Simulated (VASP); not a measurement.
Level of theory: PBE GGA, VASP's PBE PAW potentials (set 64) (plane waves; VASP 6.6.1).

VASP ran on this input.

**INCAR**
```
! general
SYSTEM     = AlSi63
PREC       = Normal
ENCUT      = 400   ! plane-wave cut-off (eV)
LREAL      = Auto
LASPH      = T   ! aspherical one-centre terms
ISYM       = 0
NELECT     = 257.0

! electronic loop
EDIFF      = 1E-6   ! SCF stop (eV)
NELM       = 100
NELMIN     = 4
ALGO       = Fast   ! Davidson, then RMM-DIIS

! smearing
ISMEAR     = 0   ! Gaussian
SIGMA      = 0.05

! functional
GGA        = PE   ! PBE

! spin
ISPIN      = 2
MAGMOM     = 64*0.0156
NUPDOWN    = 1

! output
LWAVE      = T
LCHARG     = F
LORBIT     = 11   ! lm-projected

! other
LHYPERFINE = T
```

POSCAR:
```
AlSi63
1.0
 10.9370747000   0.0000000000   0.0000000000
  0.0000000000  10.9370747000   0.0000000000
  0.0000000000   0.0000000000  10.9370747000
Si Al
63 1
Cartesian
  5.4686171950   0.0018806541   0.0030760785
  6.8276573152   1.3592372052   1.3621139730
  8.2018446813   2.7342557583   0.0026589330
  9.5780605980   4.1085065550   1.3608239834
  8.2014079376  10.9370150240   2.7372621359
  9.5797242014   1.3591753232   4.1079481660
 10.9369413541  10.9368254189  10.9366806919
  1.3671035540   1.3669105376   1.3669401301
  2.7372557465   2.7366296777   0.0012442793
  4.1052751219   4.1044745138   1.3743113531
  5.4683165895   5.4679136885   0.0015987422
  6.8339072377   6.8338388285   1.3709399561
  8.2016483006   8.2013925656  10.9356761402
  9.5700308110   9.5701561772   1.3669409372
  2.7375206315   0.0027122381   2.7375165793
  4.1059529482   1.3752527170   4.1045523169
  5.4871494228   2.7298226732   2.7290655651
  6.8674267828   4.0762147457   4.0765063106
  8.2126947297   5.4554060870   2.7263275265
  9.5657775620   6.8350482994   4.1049038520
  5.4686041646   0.0005010011   5.4684314802
  6.8330290321   1.3718670263   6.8334126774
  8.2131269782   2.7254642719   5.4540954700
  9.5676817056   4.1027311266   6.8346622316
  8.2005675733   0.0000669469   8.2011078451
  9.5704018567   1.3667034244   9.5696846854
 10.9357795032   5.4683660273   0.0042703753
  1.3581401171   6.8271697175   1.3604508935
  2.7344892802   8.2025004049   0.0027587065
  4.1085212796   9.5812122932   1.3598948231
  0.0013080348   2.7371285975   2.7365475928
  1.3735286654   4.1054908032   4.1037943197
  2.7271461315   5.4852767758   2.7265199632
  4.0716755305   6.8697204077   4.0713384958
  5.4552939372   8.2139364103   2.7243799561
  6.8347311953   9.5647423176   4.1058253257
 10.9344205246  10.9361414011   5.4688768620
  1.3573984380   1.3561659248   6.8285087162
  2.7243482462   2.7255830201   5.4856948520
  4.0629474070   4.0699168752   6.8764467710
  6.8667335757   6.8645320159   6.8746814845
  8.2100924343   8.2089022564   5.4871289333
  9.5766112573   9.5785507999   6.8284249141
  2.7362761619   0.0007727525   8.2016160352
  4.1087302543   1.3577623440   9.5802329460
  5.4534582629   2.7247067679   8.2144406379
  6.8343165774   4.1022145916   9.5688356228
  8.2152258969   5.4808907463   8.2166904149
  9.5818386770   6.8279999399   9.5811253741
  0.0008848487   8.2020321296   2.7365832805
  1.3582524463   9.5822439131   4.1083929812
  0.0001598957   5.4685866423   5.4682167789
  1.3697673879   6.8350236516   6.8331503516
  2.7238562201   8.2143389515   5.4534460364
  4.1036655137   9.5662740309   6.8341384299
  0.0020870596   2.7353317718   8.2022226557
  1.3555292777   4.1089512434   9.5837685567
  2.7194705504   5.4575656693   8.2184375579
  4.1030220386   6.8353715075   9.5690367873
  5.4833624618   8.2141340214   8.2158387646
  6.8285075186   9.5825664453   9.5812152955
 10.9357593658   8.2022862952   8.2011020342
  1.3668786604   9.5705678323   9.5697607615
  5.4627018082   5.4688041960   5.4770569954
```

### KPOINTS
```
K-points
0
gamma
 1 1 1
```

POTCAR, in this order: Si Al (PBE.64 set). Program: vasp_gam. Read from the step before: WAVECAR.

The resulting files:

**OUTCAR**
```
 ion  position               nearest neighbor table
   1  0.500  0.000  0.000-  30 2.35  61 2.35   2 2.35  45 2.35
   2  0.624  0.124  0.125-   1 2.35  17 2.35   5 2.37   3 2.37
   3  0.750  0.250  0.000-  26 2.37  47 2.37   4 2.37   2 2.37
   4  0.876  0.376  0.124-  27 2.35  19 2.35  31 2.37   3 2.37
   5  0.750  1.000  0.250-  14 2.37  36 2.37   2 2.37   6 2.37
   6  0.876  0.124  0.376-  37 2.35  23 2.36  31 2.37   5 2.37
   7  1.000  1.000  1.000-  63 2.37  26 2.37  14 2.37   8 2.37
   8  0.125  0.125  0.125-   7 2.37  15 2.37   9 2.37  31 2.37
   9  0.250  0.250  0.000-   8 2.37  45 2.37  57 2.37  10 2.37
  10  0.375  0.375  0.126-  11 2.37   9 2.37  33 2.37  17 2.37
  11  0.500  0.500  0.000-  10 2.37  12 2.37  47 2.37  59 2.37
  12  0.625  0.625  0.125-  11 2.37  13 2.37  35 2.37  19 2.37
  13  0.750  0.750  1.000-  14 2.37  12 2.37  49 2.37  61 2.37
  14  0.875  0.875  0.125-   7 2.37  13 2.37  50 2.37   5 2.37
  15  0.250  0.000  0.250-   8 2.37  30 2.37  51 2.37  16 2.37
  16  0.375  0.126  0.375-  21 2.37  15 2.37  17 2.37  39 2.37
  17  0.502  0.250  0.250-  18 2.35   2 2.35  16 2.37  10 2.37
  18  0.628  0.373  0.373-  23 2.35  17 2.35  19 2.35  64 2.42
  19  0.751  0.499  0.249-  18 2.35   4 2.35  20 2.37  12 2.37
  20  0.875  0.625  0.375-  52 2.37  50 2.37  19 2.37  42 2.37
  21  0.500  0.000  0.500-  22 2.37  16 2.37  36 2.37  55 2.37
  22  0.625  0.125  0.625-  21 2.37  25 2.37  23 2.37  46 2.38
  23  0.751  0.249  0.499-  18 2.35   6 2.36  24 2.37  22 2.37
  24  0.875  0.375  0.625-  52 2.37  56 2.37  23 2.37  48 2.37
  25  0.750  0.000  0.750-  26 2.37  61 2.37  22 2.37  43 2.37
  26  0.875  0.125  0.875-   7 2.37  56 2.37  25 2.37   3 2.37
  27  1.000  0.500  0.000-  49 2.35  57 2.35   4 2.35  28 2.35
  28  0.124  0.624  0.124-  27 2.35  33 2.35  50 2.37  29 2.37
  29  0.250  0.750  0.000-  63 2.37  59 2.37  28 2.37  30 2.37
  30  0.376  0.876  0.124-   1 2.35  35 2.35  15 2.37  29 2.37
  31  0.000  0.250  0.250-   8 2.37   4 2.37  32 2.37   6 2.37
  32  0.126  0.375  0.375-  52 2.37  31 2.37  33 2.37  39 2.37
  33  0.249  0.502  0.249-  34 2.35  28 2.35  32 2.37  10 2.37
  34  0.372  0.628  0.372-  33 2.35  54 2.35  35 2.35  64 2.42
  35  0.499  0.751  0.249-  34 2.35  30 2.35  36 2.37  12 2.37
  36  0.625  0.875  0.375-  21 2.37   5 2.37  35 2.37  42 2.37
  37  1.000  1.000  0.500-  43 2.35  51 2.35   6 2.35  38 2.35
  38  0.124  0.124  0.624-  37 2.35  39 2.36  44 2.37  56 2.37
  39  0.249  0.249  0.502-  40 2.35  38 2.36  32 2.37  16 2.37
  40  0.371  0.372  0.629-  58 2.35  39 2.35  46 2.35  64 2.42
  41  0.628  0.628  0.629-  60 2.35  48 2.35  42 2.35  64 2.42
  42  0.751  0.751  0.502-  41 2.35  43 2.35  20 2.37  36 2.37
  43  0.876  0.876  0.624-  37 2.35  42 2.35  25 2.37  62 2.37
  44  0.250  0.000  0.750-  63 2.37  55 2.37  38 2.37  45 2.37
  45  0.376  0.124  0.876-   1 2.35  46 2.35  44 2.37   9 2.37
  46  0.499  0.249  0.751-  40 2.35  45 2.35  47 2.37  22 2.38
  47  0.625  0.375  0.875-  11 2.37   3 2.37  48 2.37  46 2.37
  48  0.751  0.501  0.751-  41 2.35  49 2.35  47 2.37  24 2.37
  49  0.876  0.624  0.876-  27 2.35  48 2.35  13 2.37  62 2.37
  50  0.000  0.750  0.250-  14 2.37  20 2.37  28 2.37  51 2.37
  51  0.124  0.876  0.376-  37 2.35  54 2.35  15 2.37  50 2.37
  52  0.000  0.500  0.500-  32 2.37  53 2.37  20 2.37  24 2.37
  53  0.125  0.625  0.625-  52 2.37  62 2.37  58 2.37  54 2.37
  54  0.249  0.751  0.499-  34 2.35  51 2.35  55 2.37  53 2.37
  55  0.375  0.875  0.625-  21 2.37  44 2.37  54 2.37  60 2.38
  56  0.000  0.250  0.750-  26 2.37  24 2.37  38 2.37  57 2.37
  57  0.124  0.376  0.876-  27 2.35  58 2.35   9 2.37  56 2.37
  58  0.249  0.499  0.751-  40 2.35  57 2.35  59 2.37  53 2.37
  59  0.375  0.625  0.875-  11 2.37  29 2.37  58 2.37  60 2.37
  60  0.501  0.751  0.751-  41 2.35  61 2.36  59 2.37  55 2.38
  61  0.624  0.876  0.876-   1 2.35  60 2.36  25 2.37  13 2.37
  62  1.000  0.750  0.750-  63 2.37  53 2.37  43 2.37  49 2.37
  63  0.125  0.875  0.875-   7 2.37  44 2.37  62 2.37  29 2.37
  64  0.499  0.500  0.501-  41 2.42  34 2.42  18 2.42  40 2.42
 Subroutine IBZKPT returns following result:
 Found      1 irreducible k-points:

 Following reciprocal coordinates:
            Coordinates               Weight
  0.000000  0.000000  0.000000      1.000000
   k-points           NKPTS =      1   k-points in BZ     NKDIM =      1   number of bands    NBANDS=    162
   number of dos      NEDOS =    301   number of ions     NIONS =     64
   total plane-waves  NPLWV = 157464
   dimension x,y,z NGX =    54 NGY =   54 NGZ =   54
...
```

File OSZICAR:
```
       N       E                     dE             d eps       ncg     rms          rms(c)
DAV:   1    -0.325935155568E+03   -0.32594E+03   -0.22049E-05   888   0.116E-02    0.508E-03
RMM:   2    -0.325935154830E+03    0.73775E-06   -0.42756E-06   556   0.388E-03    0.181E-03
RMM:   3    -0.325935154728E+03    0.10178E-06   -0.29182E-06   542   0.216E-03    0.109E-03
RMM:   4    -0.325935154764E+03   -0.36172E-07   -0.34150E-07   418   0.113E-03
   1 F= -.32593515E+03 E0= -.32591008E+03  d E =-.501465E-01  mag=     1.0000
```

**OUTCAR**
```
------------------------ aborting loop because EDIFF is reached ----------------------------------------
  FORCE on cell =-STRESS in cart. coord.  units (eV):
  Direction    XX          YY          ZZ          XY          YZ          ZX
  --------------------------------------------------------------------------------------
  Total       27.6232658     27.6677870     27.6045716     -0.0236823     -0.0134152     -0.0222219
  in kB       33.8284478     33.8829699     33.8055542     -0.0290022     -0.0164288     -0.0272137
  external PRESSURE =      33.8389906 kB  Pullay stress =       0.0000000 kB
  volume of cell :     1308.29
      direct lattice vectors                 reciprocal lattice vectors
    10.937074700  0.000000000  0.000000000     0.091432127  0.000000000  0.000000000
     0.000000000 10.937074700  0.000000000     0.000000000  0.091432127  0.000000000
     0.000000000  0.000000000 10.937074700     0.000000000  0.000000000  0.091432127
 POSITION                                       TOTAL-FORCE (eV/Angst)
 -----------------------------------------------------------------------------------
      5.46862      0.00188      0.00308        -0.004318      0.005674      0.004063
      6.82766      1.35924      1.36211         0.019712     -0.006282     -0.005369
      8.20184      2.73426      0.00266         0.002685     -0.001402     -0.006981
      9.57806      4.10851      1.36082         0.001665     -0.013150     -0.000494
      8.20141     10.93702      2.73726         0.008842     -0.004118     -0.005780
      9.57972      1.35918      4.10795         0.001533     -0.005160     -0.010480
     10.93694     10.93683     10.93668         0.000704      0.001284      0.003672
      1.36710      1.36691      1.36694         0.000778      0.000498     -0.000353
      2.73726      2.73663      0.00124        -0.008120     -0.004264      0.004284
      4.10528      4.10447      1.37431        -0.000870      0.000216     -0.003542
      5.46832      5.46791      0.00160         0.000016      0.003270     -0.001021
      6.83391      6.83384      1.37094         0.003377      0.000829      0.000674
      8.20165      8.20139     10.93568         0.003173      0.006939      0.010758
      9.57003      9.57016      1.36694         0.002146      0.001481      0.000565
      2.73752      0.00271      2.73752        -0.009812      0.003717     -0.007337
      4.10595      1.37525      4.10455         0.000001     -0.003867      0.007290
      5.48715      2.72982      2.72907         0.002932     -0.006280     -0.006827
      6.86743      4.07621      4.07651        -0.006465     -0.001177     -0.002725
      8.21269      5.45541      2.72633        -0.008372     -0.012697      0.005743
      9.56578      6.83505      4.10490         0.002254     -0.005065      0.001352
      5.46860      0.00050      5.46843        -0.000555     -0.003969      0.002546
      6.83303      1.37187      6.83341        -0.000963      0.003395      0.000382
      8.21313      2.72546      5.45410        -0.001053      0.001015     -0.009581
      9.56768      4.10273      6.83466        -0.003786      0.002584     -0.000876
      8.20057      0.00007      8.20111         0.005606      0.011130      0.005863
      9.57040      1.36670      9.56968         0.001164     -0.000644      0.004943
     10.93578      5.46837      0.00427        -0.000219     -0.004355      0.007758
      1.35814      6.82717      1.36045        -0.001130      0.024212      0.000065
      2.73449      8.20250      0.00276         0.002700      0.002863     -0.005152
      4.10852      9.58121      1.35989        -0.014659      0.001104     -0.001910
      0.00131      2.73713      2.73655         0.004397     -0.008343     -0.004975
      1.37353      4.10549      4.10379        -0.004117     -0.001408      0.008035
      2.72715      5.48528      2.72652        -0.000345      0.008504     -0.000295
      4.07168      6.86972      4.07134        -0.004707     -0.003514     -0.002367
      5.45529      8.21394      2.72438        -0.017533     -0.006133      0.006934
      6.83473      9.56474      4.10583        -0.002605      0.001440      0.002250
     10.93442     10.93614      5.46888        -0.001741      0.005978     -0.001876
      1.35740      1.35617      6.82851        -0.007397     -0.006182      0.010724
      2.72435      2.72558      5.48569        -0.001238     -0.004463      0.008698
      4.06295      4.06992      6.87645         0.010841      0.008460     -0.019160
      6.86673      6.86453      6.87468         0.003569      0.004204     -0.010609
      8.21009      8.20890      5.48713         0.000556      0.004669      0.003709
      9.57661      9.57855      6.82842         0.000658      0.000541      0.019630
      2.73628      0.00077      8.20162        -0.003189     -0.009083      0.005730
      4.10873      1.35776      9.58023        -0.010268     -0.002423      0.010871
      5.45346      2.72471      8.21444        -0.009680      0.002203     -0.003988
      6.83432      4.10221      9.56884        -0.001818      0.002477     -0.006519
      8.21523      5.48089      8.21669        -0.000614      0.016064     -0.005506
      9.58184      6.82800      9.58113        -0.001127      0.015813     -0.001397
      0.00088      8.20203      2.73658        -0.002759      0.009709     -0.001576
      1.35825      9.58224      4.10839        -0.007559      0.002070     -0.008771
      0.00016      5.46859      5.46822        -0.001510      0.000617      0.004035
      1.36977      6.83502      6.83315         0.004523     -0.002673      0.004576
      2.72386      8.21434      5.45345         0.005730     -0.004222     -0.011427
      4.10367      9.56627      6.83414         0.003740     -0.000998      0.000412
      0.00209      2.73533      8.20222        -0.008193     -0.001075      0.004686
      1.35553      4.10895      9.58377         0.004195     -0.007534      0.000655
      2.71947      5.45757      8.21844         0.009326     -0.020660     -0.009400
      4.10302      6.83537      9.56904         0.000887     -0.004219     -0.003430
      5.48336      8.21413      8.21584         0.012400      0.001655     -0.003416
      6.82851      9.58257      9.58122         0.009509     -0.002722      0.004192
     10.93576      8.20229      8.20110         0.009106      0.001718      0.005446
      1.36688      9.57057      9.56976        -0.000264      0.000699      0.004379
      5.46270      5.46880      5.47706         0.008259      0.001050     -0.001779
 -----------------------------------------------------------------------------------
    total drift:                               -0.033691      0.007778      0.028313
  FREE ENERGIE OF THE ION-ELECTRON SYSTEM (eV)
  ---------------------------------------------------
  free  energy   TOTEN  =      -325.9351547644 eV

  energy  without entropy=     -325.8850082810  energy(sigma->0) =     -325.91008152

 total charge

# of ion       s       p       d       tot
------------------------------------------
    1        0.739   0.964   0.000   1.703
    2        0.740   0.955   0.000   1.695
    3        0.740   0.949   0.000   1.689
    4        0.740   0.955   0.000   1.695
    5        0.740   0.949   0.000   1.688
    6        0.740   0.955   0.000   1.695
    7        0.738   0.951   0.000   1.689
    8        0.740   0.949   0.000   1.689
    9        0.740   0.948   0.000   1.688
   10        0.740   0.948   0.000   1.688
   11        0.738   0.950   0.000   1.689
   12        0.740   0.948   0.000   1.688
   13        0.740   0.949   0.000   1.689
   14        0.740   0.949   0.000   1.689
   15        0.740   0.949   0.000   1.689
   16        0.740   0.948   0.000   1.688
   17        0.739   0.952   0.000   1.691
   18        0.745   0.977   0.000   1.722
   19        0.739   0.952   0.000   1.691
   20        0.740   0.948   0.000   1.688
...
```
(Selected blocks of OUTCAR.)

The cell is charged, with a uniform compensating background. Its total energy and pressure therefore depend on the arbitrary zero of the average potential and lack finite-size corrections: the large pressure printed here is no real stress of the crystal.  The supercell is sampled at Γ alone, which is coarse: total energies, pressure and levels can be off, energies of defects by several tenths of an eV.

The cell is a supercell with a defect, built from Si (diamond): Al_Si, charge -2. Aluminium is a single acceptor in silicon, so charge -1 already fills its level. The second added electron goes into the conduction band and spreads over the whole cell: this is not a bound -2 state of the defect.
